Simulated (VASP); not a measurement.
Computed with r2SCAN meta-GGA, VASP's PBE PAW potentials (set 64) (plane waves; VASP). For the first row: Numerical set-up: 400 eV cut-off, 7×7×7 Γ-centred mesh, tetrahedra with Blöchl corrections, potentials Zn Si P.

| system | energy (eV/atom) |
|---|---|
| ZnSiP$_{2}$ (chalcopyrite) | -9.3110 |
| Zn (hcp) | -8.8929 |
| Si (diamond) | -8.7749 |
| P (black) | -8.9796 |

The references are the elements' solids at the same level; no temperature or zero-point terms are added.

Q: What is the formation energy per atom of ZnSiP2?

A: The references average (2×(-8.8929) + 2×(-8.7749) + 4×(-8.9796))/8 = -8.9067 eV, so the formation energy is -9.3110 − (-8.9067) = -0.404 eV/atom.
